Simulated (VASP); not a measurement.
# CAsNH₄: free-energy profile by slow growth

CAsNH₄, molecule in box, 7 atoms in the cell. PBE, slow growth on a machine-learned force field; PAW potentials C, N, As, H (PBE set).

Temperature (K): 300; Time per pull (ps): 100; Force field (from an earlier run): trained on the fly.

## Input

INCAR.step1:
```
ANDERSEN_PROB = 0.014 ; ENCUT = 400
IBRION = 0 ; INCREM = 0.0
ISIF = 2 ; ISMEAR = 0
ISYM = 0 ; LBLUEOUT = True
LCHARG = False ; LWAVE = False
MDALGO = 1 ; ML_LMLFF = True
ML_MODE = run ; ML_OUTBLOCK = 100
NSW = 1400 ; NWRITE = 0
POTIM = 0.7 ; PREC = Normal
RANDOM_SEED = 50277 0 0 ; SIGMA = 0.05
TEBEG = 300
```

INCAR.step2, as INCAR.step1 but for:
```
- INCREM = 0.0
- ML_OUTBLOCK = 100
- NSW = 1400
- RANDOM_SEED = 50277 0 0
+ INCREM = -1.6331045e-05
+ ML_OUTBLOCK = 10
+ NSW = 142860
+ RANDOM_SEED = 78668 0 0
```

INCAR.step3 to INCAR.step4 change the same tags again: INCREM = 0.0, 1.6331045e-05; ML_OUTBLOCK = 100, 10; NSW = 1400, 142860; RANDOM_SEED = 489324 0 0, 606224 0 0.

KPOINTS:
```
k-points
0
Gamma
  1 1 1
```

ICONST:
```
T 3 6 1 2 0
```

POSCAR.step1:
```
AsH4CN
   1.00000000000000
     9.5000000000000000    0.0000000000000000    0.0000000000000000
     0.0000000000000000    8.5000000000000000    0.0000000000000000
     0.0000000000000000    0.0000000000000000    8.5000000000000000
  C               N               As              H
     1     1     1     4
Direct
  0.6267086890    0.5448929733    0.5180586540
  0.4863149694    0.5889899119    0.5448479399
  0.5050541728    0.3523533447    0.5426435529
  0.6697115671    0.5618376143    0.3990690578
  0.7066703152    0.5639958330    0.6055733529
  0.4681076638    0.6319060078    0.6562794585
  0.5622081504    0.3320703324    0.7105614225
```

Commands (each step's output is kept before the next begins):
```
cat potpaw_PBE.64/C/POTCAR potpaw_PBE.64/N/POTCAR potpaw_PBE.64/As/POTCAR potpaw_PBE.64/H/POTCAR > POTCAR
cp ../ML_FF ML_FF
# POSCAR: frame 0 of ../XDATCAR.path
cp INCAR.step1 INCAR
cp POSCAR.step1 POSCAR
mpirun -np 4 vasp_gam > vasp.out
cp CONTCAR POSCAR
cp INCAR.step2 INCAR
mpirun -np 4 vasp_gam > vasp.out
cp CONTCAR POSCAR
cp INCAR.step3 INCAR
mpirun -np 4 vasp_gam > vasp.out
cp CONTCAR POSCAR
cp INCAR.step4 INCAR
mpirun -np 4 vasp_gam > vasp.out
```

## Result

- Free-energy barrier (eV): 0.558
- Highest less lowest point of the profile (eV): 0.558
- Lowest point at: 1.17
- Barrier from the other side (eV): 0.557
- Free energy of the end less the start (eV): 0.001
- Sampled time (ps): 202.0
- Mean temperature (K): 298
- Work of a closed cycle (eV): 0.023

Free energy along the coordinate:

| Coordinate (rad) | Free energy (eV) |
|---|---|
| 1.166 | 0.000 |
| 0.991 | 0.049 |
| 0.816 | 0.151 |
| 0.641 | 0.278 |
| 0.466 | 0.397 |
| 0.291 | 0.487 |
| 0.116 | 0.540 |
| -0.059 | 0.558 |
| -0.234 | 0.542 |
| -0.409 | 0.490 |
| -0.584 | 0.393 |
| -0.759 | 0.255 |
| -0.934 | 0.115 |
| -1.109 | 0.018 |

Reaction coordinate: the dihedral angle of the four atoms in ICONST, zero where N2 lies in the plane of the others.

A cycle forth and back costs 0.023 eV of work.

ICONST:
```
T 3 6 1 2 0
```

REPORT:
```
MDALGO =   1
         ANDERSEN_PROB =  0.01400000
               SCALING =       0
                 CNEXP =     9.000   14.000
           EQUI_REGIME =      0
          SHAKEMAXITER =      1000
              SHAKETOL =   0.100000E-04
          SHAKETOLSOFT =   0.100000E-04
              SHAKESCA =    2.00000000
           RANDOM_SEED =            606224                0                0

   original number of atomic DOF:         18
   number of independent constraints:      1
   number of active DOF:                  17

========================================
         MD step No.      10
========================================

  SHAKE converged in   10 steps

  >Const_coord
   cc> T   -1.16695  -1.16695 -0.307307E-05

  >Blue_moon
        lambda        |z|^(-1/2)    GkT           |z|^(-1/2)*(lambda+GkT)
   b_m>  0.414307E+00  0.111943E+01 -0.546128E-02  0.457674E+00

  >Energies
                    E_tot             E_pot             E_kin               EPS                ES
   e_b>   -0.34285314E+02   -0.34481886E+02    0.19722402E+00    0.00000000E+00    0.00000000E+00

  >Temperature
               T_sim     T_inst
   tmprt>    300.000    269.256

  >Thermostat, num. of collisions:                1

           RANDOM_SEED =            606224              550                0

[... 14284 further written steps ...]

========================================
         MD step No.  142860
========================================

  SHAKE converged in   10 steps

  >Const_coord
   cc> T    1.16594   1.16595  0.435935E-05

  >Blue_moon
        lambda        |z|^(-1/2)    GkT           |z|^(-1/2)*(lambda+GkT)
   b_m> -0.513970E+00  0.104049E+01  0.609204E-02 -0.528441E+00

  >Energies
                    E_tot             E_pot             E_kin               EPS                ES
   e_b>   -0.34271322E+02   -0.34546798E+02    0.27662267E+00    0.00000000E+00    0.00000000E+00

  >Temperature
               T_sim     T_inst
   tmprt>    300.000    377.653

  >Thermostat, num. of collisions:                1

           RANDOM_SEED =            606224           857300                7
```

REPORT.step1:
```
MDALGO =   1
         ANDERSEN_PROB =  0.01400000
               SCALING =       0
                 CNEXP =     9.000   14.000
           EQUI_REGIME =      0
          SHAKEMAXITER =      1000
              SHAKETOL =   0.100000E-04
          SHAKETOLSOFT =   0.100000E-04
              SHAKESCA =    2.00000000
           RANDOM_SEED =             50277                0                0

   original number of atomic DOF:         18
   number of independent constraints:      1
   number of active DOF:                  17

  Atomic velocities initialized by STEP_tb

========================================
         MD step No.     100
========================================

  SHAKE converged in    7 steps

  >Const_coord
   cc> T    1.16595   1.16595  0.301819E-05

  >Blue_moon
        lambda        |z|^(-1/2)    GkT           |z|^(-1/2)*(lambda+GkT)
   b_m> -0.393885E-01  0.984304E+00  0.414292E-02 -0.346924E-01

  >Energies
                    E_tot             E_pot             E_kin               EPS                ES
   e_b>   -0.34338714E+02   -0.34453554E+02    0.11484789E+00    0.00000000E+00    0.00000000E+00

  >Temperature
               T_sim     T_inst
   tmprt>    300.000    156.794

  >Thermostat, num. of collisions:                0

           RANDOM_SEED =             50277             5535                0

[... 12 further written steps ...]

========================================
         MD step No.    1400
========================================

  SHAKE converged in    8 steps

  >Const_coord
   cc> T    1.16595   1.16595  0.276029E-05

  >Blue_moon
        lambda        |z|^(-1/2)    GkT           |z|^(-1/2)*(lambda+GkT)
   b_m> -0.766110E-01  0.101132E+01  0.518901E-02 -0.722303E-01

  >Energies
                    E_tot             E_pot             E_kin               EPS                ES
   e_b>   -0.34261177E+02   -0.34586771E+02    0.32562027E+00    0.00000000E+00    0.00000000E+00

  >Temperature
               T_sim     T_inst
   tmprt>    300.000    444.546

  >Thermostat, num. of collisions:                0

           RANDOM_SEED =             50277            77035                0
```

REPORT.step2:
```
MDALGO =   1
         ANDERSEN_PROB =  0.01400000
               SCALING =       0
                 CNEXP =     9.000   14.000
           EQUI_REGIME =      0
          SHAKEMAXITER =      1000
              SHAKETOL =   0.100000E-04
          SHAKETOLSOFT =   0.100000E-04
              SHAKESCA =    2.00000000
           RANDOM_SEED =             78668                0                0

   original number of atomic DOF:         18
   number of independent constraints:      1
   number of active DOF:                  17

========================================
         MD step No.      10
========================================

  SHAKE converged in   10 steps

  >Const_coord
   cc> T    1.16579   1.16579 -0.264751E-05

  >Blue_moon
        lambda        |z|^(-1/2)    GkT           |z|^(-1/2)*(lambda+GkT)
   b_m>  0.241026E+00  0.926428E+00  0.461835E-02  0.227571E+00

  >Energies
                    E_tot             E_pot             E_kin               EPS                ES
   e_b>   -0.34261102E+02   -0.34483810E+02    0.22303432E+00    0.00000000E+00    0.00000000E+00

  >Temperature
               T_sim     T_inst
   tmprt>    300.000    304.493

  >Thermostat, num. of collisions:                0

           RANDOM_SEED =             78668              550                0

[... 14284 further written steps ...]

========================================
         MD step No.  142860
========================================

  SHAKE converged in    8 steps

  >Const_coord
   cc> T   -1.16710  -1.16711 -0.291833E-05

  >Blue_moon
        lambda        |z|^(-1/2)    GkT           |z|^(-1/2)*(lambda+GkT)
   b_m>  0.783349E-01  0.985953E+00 -0.542429E-02  0.718864E-01

  >Energies
                    E_tot             E_pot             E_kin               EPS                ES
   e_b>   -0.34292555E+02   -0.34499492E+02    0.20696717E+00    0.00000000E+00    0.00000000E+00

  >Temperature
               T_sim     T_inst
   tmprt>    300.000    282.558

  >Thermostat, num. of collisions:                0

           RANDOM_SEED =             78668           857300                7
```

REPORT.step3:
```
MDALGO =   1
         ANDERSEN_PROB =  0.01400000
               SCALING =       0
                 CNEXP =     9.000   14.000
           EQUI_REGIME =      0
          SHAKEMAXITER =      1000
              SHAKETOL =   0.100000E-04
          SHAKETOLSOFT =   0.100000E-04
              SHAKESCA =    2.00000000
           RANDOM_SEED =            489324                0                0

   original number of atomic DOF:         18
   number of independent constraints:      1
   number of active DOF:                  17

========================================
         MD step No.     100
========================================

  SHAKE converged in    9 steps

  >Const_coord
   cc> T   -1.16711  -1.16711 -0.337023E-05

  >Blue_moon
        lambda        |z|^(-1/2)    GkT           |z|^(-1/2)*(lambda+GkT)
   b_m>  0.174544E+00  0.979408E+00 -0.475732E-02  0.166291E+00

  >Energies
                    E_tot             E_pot             E_kin               EPS                ES
   e_b>   -0.34297311E+02   -0.34461157E+02    0.16399607E+00    0.00000000E+00    0.00000000E+00

  >Temperature
               T_sim     T_inst
   tmprt>    300.000    223.892

  >Thermostat, num. of collisions:                0

           RANDOM_SEED =            489324             5500                0

[... 12 further written steps ...]

========================================
         MD step No.    1400
========================================

  SHAKE converged in    9 steps

  >Const_coord
   cc> T   -1.16711  -1.16711 -0.457262E-05

  >Blue_moon
        lambda        |z|^(-1/2)    GkT           |z|^(-1/2)*(lambda+GkT)
   b_m>  0.270254E+00  0.104425E+01 -0.537002E-02  0.276604E+00

  >Energies
                    E_tot             E_pot             E_kin               EPS                ES
   e_b>   -0.34226339E+02   -0.34493716E+02    0.26769384E+00    0.00000000E+00    0.00000000E+00

  >Temperature
               T_sim     T_inst
   tmprt>    300.000    365.463

  >Thermostat, num. of collisions:                0

           RANDOM_SEED =            489324            77000                0
```

Limits: a driven pull gives work, which equals the free energy only when it is slow; ML_FF is the force field of an earlier training run on this subject; XDATCAR.path is a slow pass along the coordinate on that force field; the nuclei move classically; forces come from a force field fitted to DFT on this subject alone; collisions of the Andersen thermostat disturb a constraint: in a test on PH3 they lowered the mean force by 1 % at ANDERSEN_PROB = 0.014 and by 10 % at 0.1, so a smaller value or another thermostat is safer; the profile still falls at its end, so the barrier from the other side is a lower bound.

VASP 6.6.1 took 747 s on 4 cores (Intel Xeon 6975P-C (Granite Rapids)), a shared host.
